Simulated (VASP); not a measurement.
# HfBi2O2 (I4/mmm) in VASP: single point with PBE

Aim: the single point of HfBi2O2 with PBE.

Everything below comes from runs of VASP 6.6.1. Logs are shortened: lines on timing, memory, paths and dates and some standing lists are left out, and cuts for length are marked.

## 1. The cell of the first run

Symmetry: I4/mmm, No. 139, tetragonal system. Conventional cell: a = 5.788 Å, b = 5.788 Å, c = 6.810 Å, α = 90.00°, β = 90.00°, γ = 90.00°. Hf (site symmetry 4/mmm) has 4 O at 2.89 Å as nearest neighbours. Bi (site symmetry -4m2) is surrounded by 2 O at 1.70 Å. O (site symmetry mmm) is surrounded by 2 Bi at 1.70 Å.

The cell was built by a generator and needn't be a form met in nature.

## 2. Single point, PBE (random cell by space group and Wyckoff sites (I4/mmm, No. 139))

The input, INCAR:

```
  PREC = Accurate
  ENCUT = 520
  EDIFF = 1E-6
  ISMEAR = 0
  SIGMA = 0.1
  LREAL = False
  LASPH = True
  NELM = 60
  ALGO = Normal
  ISIF = 2
  LWAVE = False
  LCHARG = False
  GGA = PE
  NBANDS = 34
```

The input, KPOINTS:

```
regular mesh
0
Gamma
  4 4 4
```

The input, POSCAR:

```
HfBi2O2
1.0
   -2.8941285000      2.8941285000      3.4051788200
    2.8941285000     -2.8941285000      3.4051788200
    2.8941285000      2.8941285000     -3.4051788200
Hf Bi O
1 2 2
Direct
    0.0000000000      0.0000000000      0.0000000000
    0.7500000000      0.2500000000      0.5000000000
    0.2500000000      0.7500000000      0.5000000000
    0.5000000000      0.0000000000      0.5000000000
    0.0000000000      0.5000000000      0.5000000000
```

Potentials or basis: VASP PAW PBE potentials, release 64 (Hf_pv, Bi_d, O).

Started as:

```console
> cat potpaw_PBE.64/Hf_pv/POTCAR potpaw_PBE.64/Bi_d/POTCAR potpaw_PBE.64/O/POTCAR > POTCAR
> mpirun -np 1 vasp_std > vasp.out
```

OUTCAR:

```text
PREC = Accurate
   ENCUT = 520
   EDIFF = 1E-6
   ISMEAR = 0
   LREAL = False
   LASPH = True
   NELM = 60
   ISIF = 2
   GGA = PE

 ion  position               nearest neighbor table
   1  0.000  0.000  0.000-   4 2.89   5 2.89   5 2.89   4 2.89   2 3.36   3 3.36   2 3.36   3 3.36
                             2 3.36   2 3.36   3 3.36   3 3.36
   2  0.750  0.250  0.500-   4 1.70   5 1.70   1 3.36   1 3.36   1 3.36   1 3.36   3 3.41   3 3.41

   3  0.250  0.750  0.500-   4 1.70   5 1.70   1 3.36   1 3.36   1 3.36   1 3.36   2 3.41   2 3.41

   4  0.500  0.000  0.500-   2 1.70   3 1.70   1 2.89   1 2.89
   5  0.000  0.500  0.500-   2 1.70   3 1.70   1 2.89   1 2.89

  LATTYP: Found a body centered tetragonal cell.
 ALAT       =     5.7882570000
 C/A-ratio  =     1.1765817655

  Lattice vectors:

 A1 = (  -2.8941285000,   2.8941285000,   3.4051788200)
 A2 = (   2.8941285000,  -2.8941285000,   3.4051788200)
 A3 = (   2.8941285000,   2.8941285000,  -3.4051788200)

Analysis of symmetry for initial positions (statically):
=====================================================================
 Subroutine PRICEL returns:
 Original cell was already a primitive cell.

 Routine SETGRP: Setting up the symmetry group for a
 body centered tetragonal supercell.

 Subroutine GETGRP returns: Found 16 space group operations
 (whereof 16 operations were pure point group operations)
 out of a pool of 16 trial point group operations.

The static configuration has the point symmetry D_4h.

Analysis of symmetry for dynamics (positions and initial velocities):
=====================================================================
 Subroutine PRICEL returns:
 Original cell was already a primitive cell.

 Routine SETGRP: Setting up the symmetry group for a
 body centered tetragonal supercell.

 Subroutine GETGRP returns: Found 16 space group operations
 (whereof 16 operations were pure point group operations)
 out of a pool of 16 trial point group operations.

The dynamic configuration has the point symmetry D_4h.

 Subroutine INISYM returns: Found 16 space group operations
 (whereof 16 operations are pure point group operations),
 and found     1 'primitive' translations

----------------------------------------------------------------------------------------

                                     Primitive cell

  volume of cell :     114.0868

  direct lattice vectors                    reciprocal lattice vectors
    -2.894128500  2.894128500  3.405178820     0.000000000  0.172763580  0.146835167
     2.894128500 -2.894128500  3.405178820     0.172763580  0.000000000  0.146835167
     2.894128500  2.894128500 -3.405178820     0.172763580  0.172763580  0.000000000

  length of vectors
     5.324209082  5.324209082  5.324209082     0.226732928  0.226732928  0.244324598

  position of ions in fractional coordinates (direct lattice)
     0.000000000  0.000000000  0.000000000
     0.750000000  0.250000000  0.500000000
     0.250000000  0.750000000  0.500000000
     0.500000000  0.000000000  0.500000000
     0.000000000  0.500000000  0.500000000

  ion indices of the primitive-cell ions
   primitive index   ion index
                 1           1
                 2           2
                 3           3
                 4           4
                 5           5

----------------------------------------------------------------------------------------

 KPOINTS: regular mesh

Automatic generation of k-mesh.
 Grid dimensions read from file:
 generate k-points for:    4    4    4

 Generating k-lattice:

  Cartesian coordinates                     Fractional coordinates (reciprocal lattice)
     0.000000000  0.043190895  0.036708792     0.250000000  0.000000000 -0.000000000
     0.043190895  0.000000000  0.036708792     0.000000000  0.250000000 -0.000000000
     0.043190895  0.043190895  0.000000000     0.000000000  0.000000000  0.250000000

  Length of vectors
     0.056683232  0.056683232  0.061081149

  Shift w.r.t. Gamma in fractional coordinates (k-lattice)
     0.000000000  0.000000000  0.000000000

 Subroutine IBZKPT returns following result:
 ===========================================

 Found     13 irreducible k-points:

 Following reciprocal coordinates:
            Coordinates               Weight
  0.000000  0.000000  0.000000      1.000000
  0.250000  0.000000 -0.000000      8.000000
  0.500000  0.000000 -0.000000      4.000000
  0.250000  0.250000 -0.000000      8.000000
  0.500000  0.250000 -0.000000     16.000000
 -0.250000  0.250000  0.000000      4.000000
  0.500000  0.500000 -0.000000      2.000000
  0.250000  0.250000  0.250000      2.000000
 -0.250000  0.250000  0.250000      4.000000
  0.500000  0.500000  0.250000      4.000000
 -0.250000  0.500000  0.250000      8.000000
 -0.250000 -0.250000  0.250000      2.000000
  0.500000  0.500000  0.500000      1.000000
   k-points           NKPTS =     13   k-points in BZ     NKDIM =     13   number of bands    NBANDS=     34
   number of dos      NEDOS =    301   number of ions     NIONS =      5
   total plane-waves  NPLWV =  64000
   dimension x,y,z NGX =    40 NGY =   40 NGZ =   40
   dimension x,y,z NGXF=    80 NGYF=   80 NGZF=   80
   ions per type =               1   2   2
   NGX,Y,Z   is equivalent  to a cutoff of  12.49, 12.49, 12.49 a.u.
   NGXF,Y,Z  is equivalent  to a cutoff of  24.98, 24.98, 24.98 a.u.
 SYSTEM =  unknown system
   PREC   = accura    normal or accurate (medium, high low for compatibility)
   ISTART =      0    job   : 0-new  1-cont  2-samecut
   ICHARG =      2    charge: 1-file 2-atom 10-const
   ISPIN  =      1    spin polarized calculation?
   LNONCOLLINEAR =      F non collinear calculations
   LSORBIT =      F    spin-orbit coupling
   LASPH  =      T    aspherical Exc in radial PAW
   ENCUT  =  520.0 eV  38.22 Ry    6.18 a.u.   9.90  9.90  9.90*2*pi/ulx,y,z
   NELM   =     60;   NELMIN=  2; NELMDL= -5     # of ELM steps
   EDIFF  = 0.1E-05   stopping-criterion for ELM
   LREAL  =      F    real-space projection
   EDIFFG = 0.1E-04   stopping-criterion for IOM
   NSW    =      0    number of steps for IOM
   IBRION =     -1    ionic relax: 0-MD 1-quasi-New 2-CG
   NFREE  =      0    steps in history (QN), initial steepest desc. (CG)
   ISIF   =      2    stress and relaxation
   ISYM   =      2    0-nonsym 1-usesym 2-fastsym
   POTIM  = 0.5000    time-step for ionic-motion
   TEBEG  =    0.0;   TEEND  =   0.0 temperature during run
   PSTRESS=    0.0 pullay stress
   NELECT =      52.0000    total number of electrons
   NUPDOWN=      -1.0000    fix difference up-down
   EMIN   =  10.00;   EMAX   =-10.00  energy-range for DOS
   EFERMI =   0.00;   METHOD = LEGACY
   ISMEAR =     0;   SIGMA  =   0.10  broadening in eV -4-tet -1-fermi 0-gaus
   EFERMI_NEDOS =   21; number of points for ismear=-14 and -15
   IALGO  =     38    algorithm
   IMIX   =      4    mixing-type and parameters
     AMIX     =   0.40;   BMIX     =  1.00
     AMIX_MAG =   1.60;   BMIX_MAG =  1.00
  volume/ion in A,a.u.               =      22.82       153.98
  Fermi-wavevector in a.u.,A,eV,Ry     =   1.259885  2.380837 21.596653  1.587309
  Thomas-Fermi vector in A             =   2.393422
   LORBIT       =      0    0 simple, 1 ext, 2 COOP (PROOUT), +10 PAW based schemes
   GGA     = PE    functional components
   LHFCALC =     F    Hartree Fock is set to
   AEXX    =    0.0000 exact exchange contribution
   IVDW    =     0    specifies the selected vdW correction
   LEPSILON=     F    determine dielectric tensor
   LRPA    =     F    only Hartree local field effects (RPA)
 non-spin polarized calculation
 Gauss-broadening in eV      SIGMA  =   0.10
  energy-cutoff  :      520.00
  volume of cell :      114.09
 maximum number of plane-waves:      3088
   NGX = 19   NGY = 19   NGZ = 19

 number of electron      52.0000002 magnetization

 Free energy of the ion-electron system (eV)
  ---------------------------------------------------
  ext. energy  EPLUGINS =         0.00000000
  ---------------------------------------------------
  free energy    TOTEN  =       -12.79206355 eV

  energy without entropy =      -12.77005668  energy(sigma->0) =      -12.78106012

 E-fermi :   6.1032     XC(G=0):  -9.6171

 val. band max:        6.0848153899   @ k =   0.5000   0.0000  -0.0000
 cond. band min:       6.1368603777   @ k =  -0.2500  -0.2500   0.2500
 fundamental gap:      0.0520449879
 Fermi energy:         6.1031930396

 k-point     1 :       0.0000    0.0000    0.0000
  band No.  band energies     occupation
      1     -26.3930      2.00000
      2     -26.3930      2.00000
      3     -26.0345      2.00000
      4     -22.2789      2.00000
      5     -19.6654      2.00000
      6     -18.0229      2.00000
[... 26 lines left out ...]
     33       9.5168      0.00000
     34       9.5168      0.00000

 k-point     2 :       0.2500    0.0000   -0.0000
  band No.  band energies     occupation
      1     -26.3945      2.00000
      2     -26.3931      2.00000
      3     -26.0346      2.00000
      4     -22.0432      2.00000
      5     -20.3691      2.00000
      6     -17.9888      2.00000
[... 26 lines left out ...]
     33       9.7807      0.00000
     34      10.3355      0.00000

 k-point     3 :       0.5000    0.0000   -0.0000
  band No.  band energies     occupation
      1     -26.3960      2.00000
      2     -26.3932      2.00000
      3     -26.0348      2.00000
      4     -21.3688      2.00000
      5     -21.3629      2.00000
      6     -17.9059      2.00000
[... 26 lines left out ...]
     33       9.9344      0.00000
     34       9.9549      0.00000

 k-point     4 :       0.2500    0.2500   -0.0000
  band No.  band energies     occupation
      1     -26.3946      2.00000
      2     -26.3946      2.00000
      3     -26.0348      2.00000
      4     -21.3673      2.00000
      5     -21.3644      2.00000
      6     -17.9064      2.00000
[... 26 lines left out ...]
     33       9.2805      0.00000
     34      10.3204      0.00000

 k-point     5 :       0.5000    0.2500   -0.0000
  band No.  band energies     occupation
      1     -26.3964      2.00000
      2     -26.3943      2.00000
      3     -26.0347      2.00000
      4     -22.0373      2.00000
      5     -20.3694      2.00000
      6     -17.9910      2.00000
[... 26 lines left out ...]
     33       9.6610      0.00000
     34      10.6821      0.00000

 k-point     6 :      -0.2500    0.2500    0.0000
  band No.  band energies     occupation
      1     -26.3953      2.00000
      2     -26.3938      2.00000
      3     -26.0345      2.00000
      4     -22.2733      2.00000
      5     -19.6665      2.00000
      6     -18.0261      2.00000
[... 26 lines left out ...]
     33       9.6309      0.00000
     34      10.4148      0.00000

 k-point     7 :       0.5000    0.5000   -0.0000
  band No.  band energies     occupation
      1     -26.3976      2.00000
      2     -26.3946      2.00000
      3     -26.0346      2.00000
      4     -22.2678      2.00000
      5     -19.6676      2.00000
      6     -18.0293      2.00000
[... 26 lines left out ...]
     33       9.6864      0.00000
     34      10.3648      0.00000

 k-point     8 :       0.2500    0.2500    0.2500
  band No.  band energies     occupation
      1     -26.3960      2.00000
      2     -26.3960      2.00000
      3     -26.0346      2.00000
      4     -21.3629      2.00000
      5     -21.3629      2.00000
      6     -17.9107      2.00000
[... 26 lines left out ...]
     33       9.7123      0.00000
     34       9.8230      0.00000

 k-point     9 :      -0.2500    0.2500    0.2500
  band No.  band energies     occupation
      1     -26.3961      2.00000
      2     -26.3932      2.00000
      3     -26.0348      2.00000
      4     -22.2717      2.00000
      5     -19.6676      2.00000
      6     -18.0232      2.00000
[... 26 lines left out ...]
     33       9.1853      0.00000
     34      11.1581      0.00000

 k-point    10 :       0.5000    0.5000    0.2500
  band No.  band energies     occupation
      1     -26.3955      2.00000
      2     -26.3940      2.00000
      3     -26.0351      2.00000
      4     -22.2701      2.00000
      5     -19.6687      2.00000
      6     -18.0219      2.00000
[... 26 lines left out ...]
     33       9.3926      0.00000
     34      10.2630      0.00000

 k-point    11 :      -0.2500    0.5000    0.2500
  band No.  band energies     occupation
      1     -26.3947      2.00000
      2     -26.3933      2.00000
      3     -26.0352      2.00000
      4     -22.0388      2.00000
      5     -20.3730      2.00000
      6     -17.9830      2.00000
[... 26 lines left out ...]
     33       9.3937      0.00000
     34      10.0969      0.00000

 k-point    12 :      -0.2500   -0.2500    0.2500
  band No.  band energies     occupation
      1     -26.3932      2.00000
      2     -26.3932      2.00000
      3     -26.0350      2.00000
      4     -21.3718      2.00000
      5     -21.3658      2.00000
      6     -17.9032      2.00000
[... 26 lines left out ...]
     33       9.7847      0.00000
     34       9.7847      0.00000

 k-point    13 :       0.5000    0.5000    0.5000
  band No.  band energies     occupation
      1     -26.3934      2.00000
      2     -26.3934      2.00000
      3     -26.0356      2.00000
      4     -22.2726      2.00000
      5     -19.6697      2.00000
      6     -18.0144      2.00000
[... 26 lines left out ...]
     33       9.1658      0.00000
     34       9.9333      0.00000

------------------------ aborting loop because EDIFF is reached ----------------------------------------

  FORCE on cell =-STRESS in cart. coord.  units (eV):
  Direction    XX          YY          ZZ          XY          YZ          ZX
  --------------------------------------------------------------------------------------
  -------------------------------------------------------------------------------------
  Total       -3.1714087     -3.1714087    128.8501476      0.0000000      0.0000000      0.0000000
  in kB      -44.5376458    -44.5376458   1809.5057518      0.0000000      0.0000000      0.0000000
  external PRESSURE =     573.4768201 kB  Pullay stress =       0.0000000 kB

 VOLUME and BASIS-vectors are now :
 -----------------------------------------------------------------------------
  energy-cutoff  :      520.00
  volume of cell :      114.09
      direct lattice vectors                 reciprocal lattice vectors
    -2.894128500  2.894128500  3.405178820     0.000000000  0.172763580  0.146835167
     2.894128500 -2.894128500  3.405178820     0.172763580  0.000000000  0.146835167
     2.894128500  2.894128500 -3.405178820     0.172763580  0.172763580  0.000000000

 POSITION                                       TOTAL-FORCE (eV/Angst)
 -----------------------------------------------------------------------------------
      0.00000      0.00000      0.00000         0.000000     -0.000000      0.000000
      0.00000      2.89413      1.70259         0.000000      0.000000     -0.000000
      2.89413      0.00000      1.70259        -0.000000     -0.000000      0.000000
      0.00000      2.89413      0.00000         0.000000     -0.000000      0.000000
      2.89413      0.00000      0.00000         0.000000     -0.000000      0.000000
 -----------------------------------------------------------------------------------
    total drift:                                0.000000      0.000000     -0.000000

  FREE ENERGIE OF THE ION-ELECTRON SYSTEM (eV)
  ---------------------------------------------------
  free  energy   TOTEN  =       -12.7920635539 eV

  energy  without entropy=      -12.7700566818  energy(sigma->0) =      -12.78106012
```

Run time: 44 s. Hardware: 1 thread of AMD EPYC 9R45 (Zen 5), shared host; peak memory 0.22 GiB.

What came out:

```yaml
Free_energy: -12.7921 eV
Pressure: 57.3 GPa
Band_gap_on_the_k_mesh: none (metal or under the smearing width)
```

Caveat: the k mesh is coarse (spacing up to 0.38 Å⁻¹), so the values aren't converged; the pressure on the cell as given is tens of GPa; spin-orbit coupling is left out, which moves the levels of the heavy elements.
